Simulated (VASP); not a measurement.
Method: PBE GGA, VASP's PBE PAW potentials (set 64) (plane waves; VASP).

VASP input:

File KPOINTS:
```
Automatic
0
G
  6 6 6
0 0 0
```

### INCAR
```
ALGO=Normal
EDIFF=1E-6
ENCUT=400
GGA=PE
ISMEAR=0
LASPH=.TRUE.
LCHARG=.FALSE.
LMAXMIX=4
LREAL=.FALSE.
LWAVE=.TRUE.
NELM=100
PREC=Accurate
SIGMA=0.05
SYSTEM=MgSe
```

**POSCAR**
```
MgSe
1
    0.0000000000     2.9958181005     2.9958181005
    2.9958181005     0.0000000000     2.9958181005
    2.9958181005     2.9958181005     0.0000000000
Mg Se
1 1
Direct
  0.0000000000   0.0000000000   0.0000000000
  0.2500000000   0.2500000000   0.2500000000
```

POTCAR, in this order: Mg Se (PBE.64 set). Program: vasp_std.

Output of the run:

### OUTCAR
```
 ion  position               nearest neighbor table
   1  0.000  0.000  0.000-   2 2.59   2 2.59   2 2.59   2 2.59
   2  0.250  0.250  0.250-   1 2.59   1 2.59   1 2.59   1 2.59
  LATTYP: Found a face centered cubic cell.
 ALAT       =     5.9916362010
 Subroutine PRICEL returns:
 Original cell was already a primitive cell.
 Subroutine GETGRP returns: Found 24 space group operations
The static configuration has the point symmetry T_d .
The dynamic configuration has the point symmetry T_d .
 Subroutine INISYM returns: Found 24 space group operations
 Subroutine IBZKPT returns following result:
 Found     16 irreducible k-points:

 Following reciprocal coordinates:
            Coordinates               Weight
  0.000000  0.000000  0.000000      1.000000
  0.166667  0.000000  0.000000      8.000000
  0.333333  0.000000  0.000000      8.000000
  0.500000  0.000000  0.000000      4.000000
  0.166667  0.166667  0.000000      6.000000
  0.333333  0.166667  0.000000     24.000000
  0.500000  0.166667  0.000000     24.000000
 -0.333333  0.166667  0.000000     24.000000
 -0.166667  0.166667  0.000000     12.000000
  0.333333  0.333333  0.000000      6.000000
  0.500000  0.333333  0.000000     24.000000
 -0.333333  0.333333  0.000000     12.000000
  0.500000  0.500000  0.000000      3.000000
  0.500000  0.333333  0.166667     24.000000
 -0.333333  0.333333  0.166667     24.000000
 -0.333333  0.500000  0.166667     12.000000
   k-points           NKPTS =     16   k-points in BZ     NKDIM =     16   number of bands    NBANDS=      8
   number of dos      NEDOS =    301   number of ions     NIONS =      2
   total plane-waves  NPLWV =  21952
   dimension x,y,z NGX =    28 NGY =   28 NGZ =   28
   dimension x,y,z NGXF=    56 NGYF=   56 NGZF=   56
   ions per type =               1   1
   PREC   = accura    normal or accurate (medium, high low for compatibility)
   ISTART =      0    job   : 0-new  1-cont  2-samecut
   ICHARG =      2    charge: 1-file 2-atom 10-const
   ISPIN  =      1    spin polarized calculation?
   LNONCOLLINEAR =      F non collinear calculations
   LSORBIT =      F    spin-orbit coupling
   INIWAV =      1    electr: 0-lowe 1-rand  2-diag
   ENCUT  =  400.0 eV  29.40 Ry    5.42 a.u.   6.91  6.91  6.91*2*pi/ulx,y,z
   NELM   =    100;   NELMIN=  2; NELMDL= -5     # of ELM steps
   EDIFF  = 0.1E-05   stopping-criterion for ELM
   LREAL  =      F    real-space projection
   NLSPLINE    = F    spline interpolate recip. space projectors
   LMAXMIX     =    4 max onsite mixed and CHGCAR
   VOSKOWN=      0    Vosko Wilk Nusair interpolation
   EDIFFG = 0.1E-04   stopping-criterion for IOM
   NSW    =      0    number of steps for IOM
   NBLOCK =      1;   KBLOCK =      1    inner block; outer block
   IBRION =     -1    ionic relax: 0-MD 1-quasi-New 2-CG
   NFREE  =      0    steps in history (QN), initial steepest desc. (CG)
   ISIF   =      2    stress and relaxation
   ISYM   =      2    0-nonsym 1-usesym 2-fastsym
   TEIN   =    0.0    initial temperature
   TEBEG  =    0.0;   TEEND  =   0.0 temperature during run
   SMASS  =  -3.00    Nose mass-parameter (am)
   PSTRESS=    0.0 pullay stress
   NELECT =       8.0000    total number of electrons
   EFERMI =   0.00;   METHOD = LEGACY
   ISMEAR =     0;   SIGMA  =   0.05  broadening in eV -4-tet -1-fermi 0-gaus
   IALGO  =     38    algorithm
   LDIAG  =      T    sub-space diagonalisation (order eigenvalues)
   IMIX   =      4    mixing-type and parameters
     AMIX     =   0.40;   BMIX     =  1.00
     AMIX_MAG =   1.60;   BMIX_MAG =  1.00
     AMIN     =   0.10
   GGA     = PE    functional components
   VOSKOWN =     0    Vosko Wilk Nusair interpolation
   LHFCALC =     F    Hartree Fock is set to
...
```

**OSZICAR**
```
       N       E                     dE             d eps       ncg     rms          rms(c)
DAV:   1     0.211707447367E+02    0.21171E+02   -0.28498E+03   256   0.609E+02
DAV:   2    -0.674486625370E+01   -0.27916E+02   -0.27046E+02   328   0.920E+01
DAV:   3    -0.787237867067E+01   -0.11275E+01   -0.11275E+01   312   0.255E+01
DAV:   4    -0.787631967901E+01   -0.39410E-02   -0.39410E-02   424   0.180E+00
DAV:   5    -0.787632218129E+01   -0.25023E-05   -0.25023E-05   296   0.351E-02    0.297E+00
DAV:   6    -0.754778571897E+01    0.32854E+00   -0.81252E-01   264   0.403E+00    0.183E+00
DAV:   7    -0.751311957694E+01    0.34666E-01   -0.27357E-01   312   0.252E+00    0.100E+00
DAV:   8    -0.751857505547E+01   -0.54555E-02   -0.13157E-02   264   0.841E-01    0.296E-01
DAV:   9    -0.751847834579E+01    0.96710E-04   -0.26141E-04   400   0.108E-01    0.187E-01
DAV:  10    -0.751867344060E+01   -0.19509E-03   -0.74744E-04   264   0.151E-01    0.417E-02
DAV:  11    -0.751866764182E+01    0.57988E-05   -0.97637E-05   272   0.462E-02    0.298E-02
DAV:  12    -0.751866952592E+01   -0.18841E-05   -0.18519E-05   296   0.226E-02    0.790E-03
DAV:  13    -0.751866935062E+01    0.17530E-06   -0.36569E-07   192   0.388E-03
   1 F= -.75186694E+01 E0= -.75186694E+01  d E =-.133551E-10
```

### OUTCAR
```
------------------------ aborting loop because EDIFF is reached ----------------------------------------
  FORCE on cell =-STRESS in cart. coord.  units (eV):
  Direction    XX          YY          ZZ          XY          YZ          ZX
  --------------------------------------------------------------------------------------
  Total        0.0071213      0.0071213      0.0071213      0.0000000      0.0000000      0.0000000
  in kB        0.2121736      0.2121736      0.2121736      0.0000000      0.0000000      0.0000000
  external PRESSURE =       0.2121736 kB  Pullay stress =       0.0000000 kB
  volume of cell :       53.77
      direct lattice vectors                 reciprocal lattice vectors
     0.000000000  2.995818101  2.995818101    -0.166899319  0.166899319  0.166899319
     2.995818101  0.000000000  2.995818101     0.166899319 -0.166899319  0.166899319
     2.995818101  2.995818101  0.000000000     0.166899319  0.166899319 -0.166899319
 POSITION                                       TOTAL-FORCE (eV/Angst)
 -----------------------------------------------------------------------------------
      0.00000      0.00000      0.00000        -0.000000     -0.000000     -0.000000
      1.49791      1.49791      1.49791         0.000000      0.000000      0.000000
 -----------------------------------------------------------------------------------
    total drift:                               -0.000001     -0.000001     -0.000001
  FREE ENERGIE OF THE ION-ELECTRON SYSTEM (eV)
  ---------------------------------------------------
  free  energy   TOTEN  =        -7.5186693506 eV

  energy  without entropy=       -7.5186693506  energy(sigma->0) =       -7.51866935
```
(Selected blocks of OUTCAR.)

The structure comes from a computed database's MgSe entry (F-43m); how it stands against other phases isn't given here. It was relaxed first.
